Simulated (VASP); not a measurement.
Level of theory: PBE GGA, VASP's PBE PAW potentials (set 64) (plane waves; VASP 6.6.1).

Input for VASP

### POSCAR
```
CdI2
1
    2.1624000000    -3.7453870000     0.0000000000
    2.1624000000     3.7453870000     0.0000000000
    0.0000000000     0.0000000000     6.9972000000
Cd I
1 2
Direct
  0.0000000000   0.0000000000   0.0000000000
  0.3333330000   0.6666670000   0.2490000000
  0.6666670000   0.3333330000   0.7510000000
```

File KPOINTS:
```
Automatic mesh
0
Gamma
5 5 3
0 0 0
```

**INCAR**
```
# general
SYSTEM   =  CdI2
PREC     =  Accurate
ENCUT    =  800   # plane-wave cut-off (eV)
LREAL    =  .False.
LASPH    =  .True.   # aspherical one-centre terms

# electronic loop
EDIFF    =  1E-6   # SCF stop (eV)
NELM     =  100   # most electronic steps
ALGO     =  Normal   # blocked Davidson
LMAXMIX  =  4

# smearing
ISMEAR   =  0   # Gaussian
SIGMA    =  0.05   # width (eV)

# functional
GGA      =  PE   # PBE

# ions
ISIF     =  2

# output
LWAVE    =  .False.
LCHARG   =  .False.
```

POTCAR, in this order: Cd I (PBE.64 set). Program: vasp_std.

Output of the run:

**OSZICAR**
```
       N       E                     dE             d eps       ncg     rms          rms(c)
DAV:   1     0.199771069238E+03    0.19977E+03   -0.14592E+04   408   0.184E+03
DAV:   2     0.654589569561E+01   -0.19323E+03   -0.18875E+03   500   0.318E+02
DAV:   3    -0.565856639544E+01   -0.12204E+02   -0.12182E+02   447   0.794E+01
DAV:   4    -0.587902389257E+01   -0.22046E+00   -0.22042E+00   602   0.998E+00
DAV:   5    -0.588191634528E+01   -0.28925E-02   -0.28924E-02   541   0.901E-01    0.583E+00
DAV:   6    -0.554635247709E+01    0.33556E+00   -0.75054E-01   430   0.871E+00    0.497E+00
DAV:   7    -0.551927145854E+01    0.27081E-01   -0.22324E-01   468   0.304E+00    0.219E+00
DAV:   8    -0.551925867615E+01    0.12782E-04   -0.26658E-02   455   0.195E+00    0.385E-01
DAV:   9    -0.551917190749E+01    0.86769E-04   -0.31417E-03   516   0.631E-01    0.114E-01
DAV:  10    -0.551918840204E+01   -0.16495E-04   -0.36901E-04   441   0.206E-01    0.378E-02
DAV:  11    -0.551920295992E+01   -0.14558E-04   -0.36232E-05   492   0.512E-02    0.177E-02
DAV:  12    -0.551920322008E+01   -0.26017E-06   -0.20659E-06   449   0.106E-02
   1 F= -.55192032E+01 E0= -.55192032E+01  d E =-.301735E-11
```

### OUTCAR
```
------------------------ aborting loop because EDIFF is reached ----------------------------------------
  FORCE on cell =-STRESS in cart. coord.  units (eV):
  Direction    XX          YY          ZZ          XY          YZ          ZX
  --------------------------------------------------------------------------------------
  Total        0.0543210      0.0543211      0.0770349     -0.0000000      0.0000000      0.0000000
  in kB        0.7678771      0.7678772      1.0889577     -0.0000000      0.0000000      0.0000000
  external PRESSURE =       0.8749040 kB  Pullay stress =       0.0000000 kB
  volume of cell :      113.34
      direct lattice vectors                 reciprocal lattice vectors
     2.162400000 -3.745387000  0.000000000     0.231224565 -0.133497553  0.000000000
     2.162400000  3.745387000  0.000000000     0.231224565  0.133497553  0.000000000
     0.000000000  0.000000000  6.997200000     0.000000000  0.000000000  0.142914309
  FREE ENERGIE OF THE ION-ELECTRON SYSTEM (eV)
  ---------------------------------------------------
  free  energy   TOTEN  =        -5.5192032201 eV

  energy  without entropy=       -5.5192032201  energy(sigma->0) =       -5.51920322
```
(Selected blocks of OUTCAR.)

File OUTCAR:
```
 val. band max:        1.4553864717   @ k =   0.2000  -0.0000   0.0000

 cond. band min:       3.7820582939   @ k =   0.0000   0.0000   0.0000


 Fermi energy:         1.6817238112

 k-point     1 :       0.0000    0.0000    0.0000
  band No.  band energies     occupation
      1     -10.3753      2.00000
      2      -9.7722      2.00000
      3      -6.0041      2.00000
      4      -6.0040      2.00000
      5      -5.9023      2.00000
      6      -5.8379      2.00000
      7      -5.8379      2.00000
      8      -2.0070      2.00000
      9       1.2211      2.00000
     10       1.2211      2.00000
     11       1.3372      2.00000
     12       1.3372      2.00000
     13       1.3746      2.00000
     14       3.7821      0.00000
     15       5.9800      0.00000
     16       7.7901      0.00000
     17       7.7901      0.00000

 k-point     2 :       0.2000   -0.0000    0.0000
  band No.  band energies     occupation
      1     -10.2133      2.00000
      2      -9.7500      2.00000
      3      -5.9837      2.00000
      4      -5.9326      2.00000
      5      -5.8694      2.00000
      6      -5.8415      2.00000
      7      -5.8303      2.00000
      8      -1.8571      2.00000
      9      -0.1025      2.00000
     10       0.4995      2.00000
     11       0.6998      2.00000
     12       1.3748      2.00000
     13       1.4554      2.00000
     14       4.6321      0.00000
     15       6.5861      0.00000
     16       7.4547      0.00000
     17       8.1118      0.00000

 k-point     3 :       0.4000    0.0000    0.0000
  band No.  band energies     occupation
      1      -9.8949      2.00000
      2      -9.7406      2.00000
      3      -5.9717      2.00000
      4      -5.9077      2.00000
      5      -5.8316      2.00000
      6      -5.7941      2.00000
      7      -5.7285      2.00000
      8      -1.9891      2.00000
      9      -0.9177      2.00000
     10      -0.3256      2.00000
     11       0.1943      2.00000
...
```

Unless said otherwise, spin-orbit coupling is left out, though it shifts the bands of the heavy elements here.

The compound is CdI2 in the 1T layered structure. The cell was not relaxed at this level. The run is one of a series of settings (ENCUT = 800 against the base run), some of them coarse on purpose.
